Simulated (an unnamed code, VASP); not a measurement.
# Au (Au(100)): VASP beside the unnamed code, part 2 of 2

Aim: how closely do two programs agree when they are given the same cell, functional and k mesh?

VASP 6.6.1 and the unnamed code.

So far: The structure; the unnamed code: single point, PBEsol.

## (3) VASP: single point, PBEsol

Level of this step: PBEsol; plane waves and PAW (Au) (VASP).

The same cell, functional, mesh and smearing now go to VASP, with its own data sets and cutoff.

Lines of VASP's logs that name or quote its potential files are left out.

Input file INCAR:

```
SYSTEM = Au
PREC = Normal
ENCUT = 440
EDIFF = 1E-06
NELM = 120
ISMEAR = 1
SIGMA = 0.15
LREAL = Auto
ALGO = Fast
GGA = PS
NBANDS = 109
LASPH = .TRUE.
LORBIT = 11
LWAVE = .FALSE.
LCHARG = .FALSE.
KPAR = 2
NCORE = 2
IDIPOL = 3
LDIPOL = .TRUE.
DIPOL = 0.5 0.5 0.5
LVHAR = .TRUE.
LVACPOTAV = .TRUE.
NEDOS = 1500
```

Input file POSCAR:

```
Au
1.0
    5.7719334496      0.0000000000      0.0000000000
    0.0000000000      5.7719334496      0.0000000000
    0.0000000000      0.0000000000     21.1220599242
Au
16
Selective dynamics
Direct
    0.2500000000      0.2500000000      0.3550790000  F F F
    0.7500000000      0.2500000000      0.3550790000  F F F
    0.2500000000      0.7500000000      0.3550790000  F F F
    0.7500000000      0.7500000000      0.3550790000  F F F
    0.0000000000      0.0000000000      0.4516930000  F F F
    0.5000000000      0.0000000000      0.4516930000  F F F
    0.0000000000      0.5000000000      0.4516930000  F F F
    0.5000000000      0.5000000000      0.4516930000  F F F
    0.2500000000      0.2500000000      0.5488952543  T T T
    0.7500000000      0.2500000000      0.5488952543  T T T
    0.2500000000      0.7500000000      0.5488952543  T T T
    0.7500000000      0.7500000000      0.5488952543  T T T
    0.0000000000      0.0000000000      0.6442559031  T T T
    0.5000000000      0.0000000000      0.6442559031  T T T
    0.0000000000      0.5000000000      0.6442559031  T T T
    0.5000000000      0.5000000000      0.6442559031  T T T
```

Input file KPOINTS:

```
Automatic mesh
0
Gamma
4 4 1
0 0 0
```

Potentials, in the order of the species: Au (PBE family, release 64).

Started as:

```console
> mpirun -np 4 vasp_std
```

Numbers of over 12 decimals in the logs are rounded to 6 here.

Log:

```text
[banner, memory and clock lines left out]
running    4 mpi-ranks, on    1 nodes
 distrk:  each k-point on    2 cores,    2 groups
 distr:  one band on    2 cores,    1 groups

 POSCAR found type information on POSCAR Au
 POSCAR found :  1 types and      16 ions
|                                                                             |
|               ----> ADVICE to this user running VASP <----                  |
|                                                                             |
|     You enforced a specific xc type in the INCAR file but a different       |
|     [... a line on the potential file left out ...]
|     I HOPE YOU KNOW WHAT YOU ARE DOING!                                     |
|                                                                             |

 LDA part: xc-table for (Slater+PW92), standard interpolation
 POSCAR, INCAR and KPOINTS ok, starting setup
 FFT: planning ... GRIDC
 FFT: planning ... GRID_SOFT
 FFT: planning ... GRID
 WAVECAR not read
 entering main loop
       N       E                     dE             d eps       ncg     rms          rms(c)
DAV:   1     0.110655333459E+04    0.11066E+04   -0.72825E+04  1308   0.122E+03
DAV:   2    -0.502686482503E+00   -0.11071E+04   -0.10157E+04  1537   0.272E+02
DAV:   3    -0.614773760413E+02   -0.60975E+02   -0.58533E+02  1472   0.591E+01
DAV:   4    -0.628705033364E+02   -0.13931E+01   -0.13870E+01  1568   0.896E+00
DAV:   5    -0.629101896860E+02   -0.39686E-01   -0.39663E-01  1555   0.144E+00    0.318E+01
RMM:   6    -0.580207691559E+02    0.48894E+01   -0.13595E+01  1356   0.118E+01    0.220E+01
RMM:   7    -0.579408177828E+02    0.79951E-01   -0.32756E+00  1390   0.464E+00    0.818E+00
RMM:   8    -0.581799986285E+02   -0.23918E+00   -0.13199E+00  1459   0.292E+00    0.417E+00
RMM:   9    -0.580557519460E+02    0.12425E+00   -0.75291E-01  1488   0.192E+00    0.264E+00
RMM:  10    -0.576864265040E+02    0.36933E+00   -0.15299E-01  1453   0.947E-01    0.387E-01
RMM:  11    -0.576867314615E+02   -0.30496E-03   -0.12908E-02  1468   0.293E-01    0.205E-01
RMM:  12    -0.576869341217E+02   -0.20266E-03   -0.21613E-03  1507   0.109E-01    0.128E-01
RMM:  13    -0.576871475382E+02   -0.21342E-03   -0.49542E-04  1507   0.537E-02    0.321E-02
RMM:  14    -0.576871962533E+02   -0.48715E-04   -0.98313E-05  1522   0.253E-02    0.144E-02
RMM:  15    -0.576872275592E+02   -0.31306E-04   -0.28700E-05  1538   0.127E-02    0.582E-03
RMM:  16    -0.576872425062E+02   -0.14947E-04   -0.70167E-06  1167   0.592E-03    0.353E-03
RMM:  17    -0.576872445732E+02   -0.20670E-05   -0.14217E-06   962   0.270E-03    0.160E-03
RMM:  18    -0.576872453882E+02   -0.81507E-06   -0.44741E-07   857   0.173E-03
|                                                                             |
|           W    W    AA    RRRRR   N    N  II  N    N   GGGG   !!!           |
|           W    W   A  A   R    R  NN   N  II  NN   N  G    G  !!!           |
|           W    W  A    A  R    R  N N  N  II  N N  N  G       !!!           |
|           W WW W  AAAAAA  RRRRR   N  N N  II  N  N N  G  GGG   !            |
|           WW  WW  A    A  R   R   N   NN  II  N   NN  G    G                |
|           W    W  A    A  R    R  N    N  II  N    N   GGGG   !!!           |
|                                                                             |
|     Did not find any points to average over, which means that no vacuum     |
|     field-free region was found. Please increase the size of  your cell     |
|     in the dimension of the dipole correction to obtain accurate            |
|     workfunction values.                                                    |
|                                                                             |

   1 F= -.57687245E+02 E0= -.57680159E+02  d E =-.212580E-01
```

Hardware: 4 MPI ranks of Intel Xeon 6975P-C (Granite Rapids), shared host.

From OUTCAR (step 3):

```text
ion  position               nearest neighbor table
   1  0.250  0.250  0.355-   2 2.89   3 2.89   3 2.89   2 2.89   7 2.89   8 2.89   5 2.89   6 2.89

  LATTYP: Found a simple tetragonal cell.
 ALAT       =     5.7719334496
 C/A-ratio  =     3.6594427342

 Subroutine GETGRP returns: Found  8 space group operations
 (whereof  8 operations were pure point group operations)

The static configuration has the point symmetry C_4v.

 Found      6 irreducible k-points:

   k-points           NKPTS =      6   k-points in BZ     NKDIM =      6   number of bands    NBANDS=    109

   dimension x,y,z NGX =    30 NGY =   30 NGZ =  108
   dimension x,y,z NGXF=    60 NGYF=   60 NGZF=  216

   ENCUT  =  440.0 eV  32.34 Ry    5.69 a.u.   9.87  9.87 36.13*2*pi/ulx,y,z

   NELECT =     176.0000    total number of electrons

 k-points in reciprocal lattice and weights: Automatic mesh
   0.00000000  0.00000000  0.00000000       0.062
   0.25000000  0.00000000  0.00000000       0.250
   0.50000000  0.00000000  0.00000000       0.125
   0.25000000  0.25000000  0.00000000       0.250
   0.50000000  0.25000000  0.00000000       0.250
   0.50000000  0.50000000  0.00000000       0.062

 dipolmoment           0.000000      0.000000     -0.001785 electrons x Angstroem

 average (electrostatic) potential at core
       1 -72.4384       2 -72.4384       3 -72.4384       4 -72.4384       5 -72.9635
       6 -72.9635       7 -72.9635       8 -72.9635       9 -72.9738      10 -72.9738
      11 -72.9738      12 -72.9738      13 -72.4613      14 -72.4613      15 -72.4613
      16 -72.4613

 E-fermi :   0.4616

 k-point     1 :       0.0000    0.0000    0.0000
  band No.  band energies     occupation
    ...
     88       0.1779      2.02235
     89       0.4795      0.79977
     90       0.4795      0.79977
     91       0.4983      0.59944
     92       0.4983      0.59944
     93       1.7434     -0.00000
     94       2.5537     -0.00000
     95       2.5537     -0.00000
     96       2.8812     -0.00000
     97       2.8812     -0.00000
    ...

 k-point     2 :       0.2500    0.0000    0.0000
  band No.  band energies     occupation
    ...
     82      -1.4800      2.00000
     83      -1.2911      2.00000
     84      -1.1814      2.00000
     85      -1.1722      2.00000
     86       0.2672      2.06951
     87       0.5193      0.39911
     88       0.5201      0.39226
     89       0.5589      0.11843
     90       1.1726     -0.00000
     91       1.1774     -0.00000
    ...

 k-point     3 :       0.5000    0.0000    0.0000
  band No.  band energies     occupation
    ...
     82      -1.4298      2.00000
     83      -1.3981      2.00000
     84      -1.3981      2.00000
     85      -0.8458      2.00000
     86      -0.8458      2.00000
     87       1.1030     -0.00000
     88       1.1030     -0.00000
     89       1.1045     -0.00000
     90       1.1045     -0.00000
     91       1.7221     -0.00000
    ...

  Total      -12.9678416    -12.9678416     -1.5679855      0.0000000      0.0000000     -0.0000000
  in kB      -29.5256441    -29.5256441     -3.5700453      0.0000000      0.0000000     -0.0000000
  external PRESSURE =     -20.8737778 kB  Pullay stress =       0.0000000 kB

  energy-cutoff  :      440.00
  volume of cell :      703.69
      direct lattice vectors                 reciprocal lattice vectors
     5.771933450  0.000000000  0.000000000     0.173252171  0.000000000  0.000000000
     0.000000000  5.771933450  0.000000000     0.000000000  0.173252171  0.000000000
     0.000000000  0.000000000 21.122059924     0.000000000  0.000000000  0.047343867

 POSITION                                       TOTAL-FORCE (eV/Angst)
 -----------------------------------------------------------------------------------
      1.44298      1.44298      7.50000         0.000000     -0.000000      0.164461
      4.32895      1.44298      7.50000        -0.000000     -0.000000      0.164461
      1.44298      4.32895      7.50000         0.000000      0.000000      0.164461
      4.32895      4.32895      7.50000         0.000000      0.000000      0.164461
      0.00000      0.00000      9.54069        -0.000000     -0.000000     -0.118953
      2.88597      0.00000      9.54069         0.000000     -0.000000     -0.118953
      0.00000      2.88597      9.54069        -0.000000     -0.000000     -0.118953
      2.88597      2.88597      9.54069         0.000000     -0.000000     -0.118953
      1.44298      1.44298     11.59380         0.000000     -0.000000     -0.021874
      4.32895      1.44298     11.59380         0.000000     -0.000000     -0.021874
      1.44298      4.32895     11.59380        -0.000000      0.000000     -0.021874
      4.32895      4.32895     11.59380        -0.000000      0.000000     -0.021874
      0.00000      0.00000     13.60801        -0.000000     -0.000000     -0.023634
      2.88597      0.00000     13.60801         0.000000     -0.000000     -0.023634
      0.00000      2.88597     13.60801        -0.000000      0.000000     -0.023634
      2.88597      2.88597     13.60801        -0.000000      0.000000     -0.023634
 -----------------------------------------------------------------------------------
    total drift:                                0.000000      0.000000     -0.055860

  FREE ENERGIE OF THE ION-ELECTRON SYSTEM (eV)
  ---------------------------------------------------
  free  energy   TOTEN  =       -57.6872453882 eV

  energy  without entropy=      -57.6659873412  energy(sigma->0) =      -57.68015937

 vacuum level on the upper side and lower side of the slab         5.546         5.555

 total charge
# of ion       s       p       d       tot
------------------------------------------
    1        0.559   0.242   8.763   9.564
    2        0.559   0.242   8.763   9.564
    3        0.559   0.242   8.763   9.564
    4        0.559   0.242   8.763   9.564
    5        0.522   0.350   8.754   9.626
    6        0.522   0.350   8.754   9.626
    7        0.522   0.350   8.754   9.626
    8        0.522   0.350   8.754   9.626
    9        0.524   0.355   8.755   9.634
   10        0.524   0.355   8.755   9.634
   11        0.524   0.355   8.755   9.634
   12        0.524   0.355   8.755   9.634
   13        0.560   0.248   8.764   9.571
   14        0.560   0.248   8.764   9.571
   15        0.560   0.248   8.764   9.571
   16        0.560   0.248   8.764   9.571
--------------------------------------------------
tot          8.655   4.780 140.143 153.578

[... 3 further parts left out ...]
```

## (4) Differences

Known differences besides the PAW data sets themselves: the data sets hold 304 valence electrons in the unnamed code (default PAW (the set named soft_2) files) and 176 in VASP; the cutoff is 420 eV in the unnamed code and 440 eV in VASP (PREC = Normal, projectors in real space); the unnamed code makes its cores anew for this functional, VASP keeps those of its PBE data sets. Total energies have different zeros and are not compared.

Both answers:

```
                                   quantity  unnamed  VASP  difference
 work function, lower of the two faces (eV)    5.08  5.08        0.00
work function, higher of the two faces (eV)    5.09  5.09        0.00
```

Forces on 10 of the 16 atoms, picked by the larger force of the two programs (eV/Å; atoms numbered as in POSCAR):

```
atom       unnamed x, y, z          VASP x, y, z
 Au1   0.000, 0.000, 0.134   0.000, 0.000, 0.164
 Au2   0.000, 0.000, 0.134   0.000, 0.000, 0.164
 Au3   0.000, 0.000, 0.134   0.000, 0.000, 0.164
 Au4   0.000, 0.000, 0.134   0.000, 0.000, 0.164
 Au5  0.000, 0.000, -0.113  0.000, 0.000, -0.119
 Au6  0.000, 0.000, -0.113  0.000, 0.000, -0.119
 Au7  0.000, 0.000, -0.113  0.000, 0.000, -0.119
 Au8  0.000, 0.000, -0.113  0.000, 0.000, -0.119
Au13  0.000, 0.000, -0.025  0.000, 0.000, -0.024
Au14  0.000, 0.000, -0.025  0.000, 0.000, -0.024
```

The forces differ by 12 meV/Å r.m.s., which is 19.6 % of the r.m.s. force of 0.06 eV/Å (both taken over all components, held atoms included).

## (5) Summary of results

| Property | Result |
| --- | --- |
| r.m.s. force difference (single point, PBEsol) | 12 meV/Å |

What this shows: The r.m.s. force difference is 12 meV/Å (single point, PBEsol), at about the 12 meV/Å picked in this series as the mark of a large difference. How closely two codes agree says nothing of how well the functional describes the real material.

[Lines on the potential files, build, host, timing and source positions are cut from VASP's logs without a mark.]

[Logs are printed without paths, hosts, clocks, repeated set-up lines and the standing remarks that a program may print on its own settings, such as how far it seeks lower states.]

[Hosts, paths, dates, database ids (printed as entryN), source tags and the programs' standing remarks are cut or masked in the printed files.]
